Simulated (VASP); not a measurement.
Given:

```yaml
crystal:
  lattice:
    - [0.00000, 3.09790, 3.09790]
    - [3.09790, 0.00000, 3.09790]
    - [3.09790, 3.09790, 0.00000]
  atoms:
    - { symbol: Mg, position: [0.25000, 0.25000, 0.25000] }
    - { symbol: Mg, position: [0.75000, 0.75000, 0.75000] }
    - { symbol: Si, position: [0.00000, 0.00000, 0.00000] }
```

These are AM05 GGA, VASP's PBE PAW potentials (set 64) (plane waves; VASP 6.6.1) values and carry that method's errors. Settings: 520 eV cut-off, 6×6×6 Γ-centred mesh, Gaussian smearing of 0.050 eV, potentials Mg Si.

Give the stress tensor in GPa (positive for a compressed cell).

```
3.99  0.00  0.00
0.00  3.99  0.00
0.00  0.00  3.99
```
The pressure is its mean diagonal, 3.99 GPa.

The compound is Mg2Si in the antifluorite structure. This cell is one point of a volume scan, at 0.94 of the reference volume.
